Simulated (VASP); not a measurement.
The input files of a VASP run:

### INCAR
```
SYSTEM  =  MgTe
PREC  =  Accurate; ENCUT  =  400; LREAL  =  F
LASPH  =  T
EDIFF  =  1E-6; NELM  =  100; ALGO  =  Normal
LMAXMIX  =  4; LMIXTAU  =  T
ISMEAR  =  0; SIGMA  =  0.05
METAGGA  =  R2SCAN
IBRION  =  2; NSW  =  60; ISIF  =  3
EDIFFG  =  -0.02
LWAVE  =  F; LCHARG  =  F
```

File KPOINTS:
```
Automatic mesh
0
Gamma
6 6 3
0 0 0
```

**POSCAR**
```
MgTe
1
    4.1937669302     0.0000000000     0.0000000000
   -2.0968834651     3.6319085031    -0.0000000000
   -0.0000000000    -0.0000000000     6.7958397779
Mg Te
2 2
Direct
  1.0000000000   0.0000000000   0.5000000000
  1.0000000000   0.0000000000   0.0000000000
  0.3333330000   0.6666670000   0.2500000000
  0.6666670000   0.3333330000   0.7500000000
```

POTCAR, in this order: Mg Te (PBE.64 set). Program: vasp_std.

Write an equivalent input for the unnamed code.

One equivalent input (not run):
Unnamed-code input:
```yaml
crystal:
  lattice:
    - [4.1937669, 0.0000000, 0.0000000]
    - [-2.0968835, 3.6319085, 0.0000000]
    - [0.0000000, 0.0000000, 6.7958398]
  atoms:
    - { symbol: Mg, position: [1.0000000, 0.0000000, 0.5000000] }
    - { symbol: Mg, position: [1.0000000, 0.0000000, 0.0000000] }
    - { symbol: Te, position: [0.3333330, 0.6666670, 0.2500000] }
    - { symbol: Te, position: [0.6666670, 0.3333330, 0.7500000] }
kpoints:
  mp_grid: { grid: [6, 6, 3] }
hamiltonian:
  xc: r2scan
  pseudopotentials: { kind: paw }
scf:
  occupations: { method: gaussian, width: 0.05 }
  max_iter: 100
relax:
  max_steps: 60
  f_tol: 0.02
  cell: {}
output: { forces: true, stress: true, eigenvalues: true }
```
The two are equivalent in intent, not identical: each code has its own PAW files, so the cut-off isn't converted (ENCUT is set for VASP's; basis.ecutwfc is left out, and the unnamed code then takes the one that its files recommend); the unnamed code stops its SCF on the density residual and VASP on the energy change (EDIFF).

The structure comes from a computed database's MgTe entry (P6_3/mmc); how it stands against other phases isn't given here. This run relaxes it. Symmetry was kept, so distortions that lower it aren't found. The start is the result of an earlier pass.
